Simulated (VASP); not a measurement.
Computed with PBE GGA, VASP's PBE PAW potentials (set 64) (plane waves; VASP 6.6.1).

A VASP calculation is set up with these files.

File KPOINTS:
```
Automatic mesh
0
gamma
  4 4 4
```

### INCAR
```
ALGO=Normal
EDIFF=1E-6
ENCUT=400
GGA=PE
ISMEAR=0
LASPH=.TRUE.
LCHARG=.FALSE.
LMAXMIX=4
LREAL=Auto
LWAVE=.TRUE.
NELM=100
PREC=Accurate
SIGMA=0.05
SYSTEM=Ge16
```

File POSCAR:
```
Ge16
8.1289410
  0.0000000000   0.7071067653   0.7071067653
  0.7071067653   0.0000000000   0.7071067653
  0.7071067653   0.7071067653   0.0000000000
Ge
16
Cartesian
  1.4142135306   1.4142135306   1.4142135306
  0.1767766913   0.1767766913   0.1767766913
  1.0606601480   1.0606601480   1.4142135306
  0.5303300740   0.5303300740   0.1767766913
  1.0606601480   1.4142135306   1.0606601480
  0.5303300740   0.1767766913   0.5303300740
  0.7071067653   1.0606601480   1.0606601480
  0.8838834566   0.5303300740   0.5303300740
  1.4142135306   1.0606601480   1.0606601480
  0.1767766913   0.5303300740   0.5303300740
  1.0606601480   0.7071067653   1.0606601480
  0.5303300740   0.8838834566   0.5303300740
  1.0606601480   1.0606601480   0.7071067653
  0.5303300740   0.5303300740   0.8838834566
  0.7071067653   0.7071067653   0.7071067653
  0.8838834566   0.8838834566   0.8838834566
```

POTCAR, in this order: Ge_d (PBE.64 set). Program: vasp_std.

What VASP printed:

OSZICAR:
```
       N       E                     dE             d eps       ncg     rms          rms(c)
DAV:   1     0.305376473897E+04    0.30538E+04   -0.81242E+04  2402   0.402E+03
DAV:   2     0.579414436798E+03   -0.24744E+04   -0.24015E+04  2144   0.100E+03
DAV:   3     0.105650544193E+01   -0.57836E+03   -0.54410E+03  2254   0.257E+02
DAV:   4    -0.690995854344E+02   -0.70156E+02   -0.67387E+02  2434   0.952E+01
DAV:   5    -0.726872570767E+02   -0.35877E+01   -0.35312E+01  2378   0.225E+01    0.884E+00
DAV:   6    -0.724081655237E+02    0.27909E+00   -0.11668E+00  2438   0.361E+00    0.502E+00
DAV:   7    -0.721925697133E+02    0.21560E+00   -0.37611E-01  2550   0.200E+00    0.431E-01
DAV:   8    -0.722054682554E+02   -0.12899E-01   -0.34519E-02  2398   0.680E-01    0.254E-01
DAV:   9    -0.722103231118E+02   -0.48549E-02   -0.53347E-03  2586   0.154E-01    0.314E-02
DAV:  10    -0.722103752894E+02   -0.52178E-04   -0.13956E-04  2486   0.534E-02    0.140E-02
DAV:  11    -0.722104090821E+02   -0.33793E-04   -0.50642E-05  2276   0.247E-02    0.354E-03
DAV:  12    -0.722104104646E+02   -0.13825E-05   -0.27573E-06  1654   0.118E-02    0.955E-04
DAV:  13    -0.722104101046E+02    0.35998E-06   -0.21110E-07  1266   0.196E-03
   1 F= -.72210410E+02 E0= -.72209327E+02  d E =-.216707E-02
```

**OUTCAR**
```
------------------------ aborting loop because EDIFF is reached ----------------------------------------
  FORCE on cell =-STRESS in cart. coord.  units (eV):
  Direction    XX          YY          ZZ          XY          YZ          ZX
  --------------------------------------------------------------------------------------
  Total        0.1251531      0.1251531      0.1251531     -0.0000000      0.0000000     -0.0000000
  in kB        0.5279164      0.5279164      0.5279164     -0.0000000      0.0000000     -0.0000000
  external PRESSURE =       0.5279164 kB  Pullay stress =       0.0000000 kB
  volume of cell :      379.83
      direct lattice vectors                 reciprocal lattice vectors
     0.000000000  5.748029176  5.748029176    -0.086986336  0.086986336  0.086986336
     5.748029176  0.000000000  5.748029176     0.086986336 -0.086986336  0.086986336
     5.748029176  5.748029176  0.000000000     0.086986336  0.086986336 -0.086986336
 POSITION                                       TOTAL-FORCE (eV/Angst)
 -----------------------------------------------------------------------------------
      0.00000      0.00000      0.00000        -0.000000     -0.000000      0.000000
      1.43701      1.43701      1.43701        -0.000000      0.000000     -0.000000
      2.87401      2.87401      0.00000        -0.000000      0.000000      0.000000
      4.31102      4.31102      1.43701         0.000000     -0.000000     -0.000000
      2.87401      0.00000      2.87401        -0.000000      0.000000      0.000000
      4.31102      1.43701      4.31102         0.000000     -0.000000     -0.000000
      5.74803      2.87401      2.87401        -0.000000      0.000000      0.000000
      7.18504      4.31102      4.31102         0.000000      0.000000     -0.000000
      0.00000      2.87401      2.87401        -0.000000     -0.000000      0.000000
      1.43701      4.31102      4.31102         0.000000      0.000000     -0.000000
      2.87401      5.74803      2.87401        -0.000000      0.000000      0.000000
      4.31102      7.18504      4.31102         0.000000     -0.000000     -0.000000
      2.87401      2.87401      5.74803         0.000000      0.000000      0.000000
      4.31102      4.31102      7.18504         0.000000     -0.000000     -0.000000
      5.74803      5.74803      5.74803        -0.000000      0.000000      0.000000
      7.18504      7.18504      7.18504         0.000000     -0.000000     -0.000000
 -----------------------------------------------------------------------------------
    total drift:                                0.000013      0.000013      0.000015
  FREE ENERGIE OF THE ION-ELECTRON SYSTEM (eV)
  ---------------------------------------------------
  free  energy   TOTEN  =       -72.2104101046 eV

  energy  without entropy=      -72.2082430341  energy(sigma->0) =      -72.20932657
```
(Selected blocks of OUTCAR.)

The cell is a supercell.
